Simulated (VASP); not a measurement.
These are PBEsol GGA, VASP's PBE PAW potentials (set 64) (plane waves; VASP 6.6.1) values and carry that method's errors.

VASP ran on this input.

### INCAR
```
# general
SYSTEM  = NaYS2
PREC    = Accurate
ENCUT   = 400   # plane-wave cut-off (eV)
LREAL   = F   # projection in real space or not
LASPH   = T
ICHARG  = 11

# electronic loop
EDIFF   = 1E-7   # SCF stop (eV)
NELM    = 100   # most electronic steps
ALGO    = Normal   # blocked Davidson
LMAXMIX = 4   # l cut-off of mixed one-centre charges

# smearing
ISMEAR  = 0   # Gaussian
SIGMA   = 0.05   # width (eV)

# functional
GGA     = PS

# output
LWAVE   = F
LCHARG  = F
LORBIT  = 11   # lm-projected
```

File KPOINTS:
```
k-points along high-symmetry lines
12
Line-mode
Reciprocal
  0.000000   0.000000   0.000000 ! GAMMA
  0.500000   0.500000   0.500000 ! T

  0.500000   0.500000   0.500000 ! T
  0.813181   0.186819   0.500000 ! H_2

  0.500000  -0.186818   0.186818 ! H_0
  0.500000   0.000000   0.000000 ! L

  0.500000   0.000000   0.000000 ! L
  0.000000   0.000000   0.000000 ! GAMMA

  0.000000   0.000000   0.000000 ! GAMMA
  0.343409  -0.343409   0.000000 ! S_0

  0.656591   0.000000   0.343409 ! S_2
  0.500000   0.000000   0.500000 ! F

  0.500000   0.000000   0.500000 ! F
  0.000000   0.000000   0.000000 ! GAMMA
```

### POSCAR
```
NaYS2
13.1338090
  0.1499001929   0.0865449337   0.4999999847
 -0.1499001929   0.0865449337   0.4999999847
  0.0000000000  -0.1730898673   0.4999999847
Na Y S
1 1 2
Cart
  0.0000000000   0.0000000000   0.0000000000
  0.0000000000   0.0000000000   0.7499999770
 -0.0000000000  -0.0000000000   0.3639644990
 -0.0000000000  -0.0000000000   1.1360354550
```

POTCAR, in this order: Na_pv Y_sv S (PBE.64 set). Program: vasp_std. Read from the step before: CHGCAR.

The resulting files:

### OSZICAR
```
       N       E                     dE             d eps       ncg     rms          rms(c)
DAV:   1     0.187203577054E+03    0.18720E+03   -0.13132E+04  3384   0.129E+03
DAV:   2    -0.469853736039E+01   -0.19190E+03   -0.18420E+03  3673   0.328E+02
DAV:   3    -0.226284987693E+02   -0.17930E+02   -0.17328E+02  5436   0.874E+01
DAV:   4    -0.235089605681E+02   -0.88046E+00   -0.87712E+00  4539   0.154E+01
DAV:   5    -0.235432842705E+02   -0.34324E-01   -0.34296E-01  4889   0.265E+00
DAV:   6    -0.235437837010E+02   -0.49943E-03   -0.49935E-03  4634   0.327E-01
DAV:   7    -0.235437996084E+02   -0.15907E-04   -0.15907E-04  4980   0.508E-02
DAV:   8    -0.235437999644E+02   -0.35592E-06   -0.35592E-06  4767   0.655E-03
DAV:   9    -0.235437999756E+02   -0.11212E-07   -0.11200E-07  3808   0.115E-03
   1 F= -.23543800E+02 E0= -.23543800E+02  d E =-.171186E-15
```

**OUTCAR**
```
 val. band max:        2.3079675260   @ k =   0.0000   0.0000   0.0000

 cond. band min:       4.4550787896   @ k =   0.5000   0.0000   0.5000



 k-point     1 :       0.0000    0.0000    0.0000
  band No.  band energies     occupation
      1     -38.8839      2.00000
      2     -19.7943      2.00000
      3     -19.7829      2.00000
      4     -19.7829      2.00000
      5     -19.0125      2.00000
      6     -18.8355      2.00000
      7     -18.8355      2.00000
      8      -9.2970      2.00000
      9      -8.2826      2.00000
     10      -1.1185      2.00000
     11       0.6403      2.00000
     12       0.6403      2.00000
     13       2.1598      2.00000
     14       2.3080      2.00000
     15       2.3080      2.00000
     16       5.7501      0.00000
     17       5.7501      0.00000
     18       6.2188      0.00000
     19       6.4251      0.00000

 k-point     2 :       0.0455    0.0455    0.0455
  band No.  band energies     occupation
      1     -38.8839      2.00000
      2     -19.7942      2.00000
      3     -19.7829      2.00000
      4     -19.7829      2.00000
      5     -19.0126      2.00000
      6     -18.8355      2.00000
      7     -18.8355      2.00000
      8      -9.2944      2.00000
      9      -8.2863      2.00000
     10      -1.1072      2.00000
     11       0.6413      2.00000
     12       0.6413      2.00000
     13       2.1338      2.00000
     14       2.3056      2.00000
     15       2.3056      2.00000
     16       5.7511      0.00000
     17       5.7511      0.00000
     18       6.2207      0.00000
     19       6.4477      0.00000

 k-point     3 :       0.0909    0.0909    0.0909
  band No.  band energies     occupation
      1     -38.8839      2.00000
      2     -19.7939      2.00000
      3     -19.7828      2.00000
      4     -19.7828      2.00000
      5     -19.0128      2.00000
      6     -18.8355      2.00000
      7     -18.8355      2.00000
      8      -9.2864      2.00000
...
```

The density is held fixed in this step, so its total energy and stress have no physical meaning.

The structure comes from a computed database's NaYS2 entry (R-3m); how it stands against other phases isn't given here. It was relaxed first.
